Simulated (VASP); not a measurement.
Level of theory: PBE GGA, VASP's PBE PAW potentials (set 64) (plane waves; VASP 6.6.1).

VASP ran on this input.

File POSCAR:
```
Ni3Al
1
    3.5017940000     0.0000000000     0.0000000000
    0.0000000000     3.5058800000     0.0000000000
    0.0000000000     0.0000000000     3.6196940000
Al Ni
1 3
Direct
  0.0000000000   0.0000000000   0.0000000000
  0.0000000000   0.5000000000   0.5000000000
  0.5000000000   0.0000000000   0.5000000000
  0.5231620000   0.5000000000   0.0000000000
```

KPOINTS:
```
Regular mesh
0
gamma
8 8 8
```

INCAR:
```
SYSTEM = Ni3Al
PREC = Accurate; ENCUT = 400; LREAL = .False.
LASPH = .True.
EDIFF = 1E-6; NELM = 100; ALGO = Normal
LMAXMIX = 4
ISMEAR = 1; SIGMA = 0.1
GGA = PE
MAGMOM = 0.0 3*0.5
ISPIN = 2
ISIF = 2
LWAVE = .False.; LCHARG = .False.; LORBIT = 10
```

POTCAR, in this order: Al Ni (PBE.64 set). Program: vasp_std.

Question: Estimate the energy per atom (σ→0), cell moment, pressure, largest force, band gap (on the k-mesh).

Answer: 
* **energy per atom (σ→0)**: -5.461 eV/atom
* **cell moment**: 0.71 μB
* **band gap (on the k-mesh)**: none (metal, semimetal or under 0.01 eV)
* **pressure**: 40.9 kbar
* **largest force**: 0.751 eV/Å

File OSZICAR:
```
...
DAV:  10    -0.218463851457E+02    0.11703E-01   -0.73113E-02 11897   0.373E+00    0.608E-01
DAV:  11    -0.218472886113E+02   -0.90347E-03   -0.96266E-03 13405   0.343E+00    0.497E-01
DAV:  12    -0.218459223965E+02    0.13662E-02   -0.39614E-03 13842   0.244E+00    0.130E-01
DAV:  13    -0.218458806471E+02    0.41749E-04   -0.77914E-04 14321   0.514E-01    0.668E-02
DAV:  14    -0.218458687185E+02    0.11929E-04   -0.10741E-04 12631   0.182E-01    0.342E-02
DAV:  15    -0.218458701836E+02   -0.14651E-05   -0.10477E-05 13202   0.484E-02    0.156E-02
DAV:  16    -0.218458701245E+02    0.59087E-07   -0.16407E-06  7059   0.329E-02
   1 F= -.21845870E+02 E0= -.21845787E+02  d E =-.249954E-03  mag=     0.7128
```

The compound is Ni3Al in the L1_2 structure. The cell was not relaxed at this level, atoms are displaced from their ideal sites.
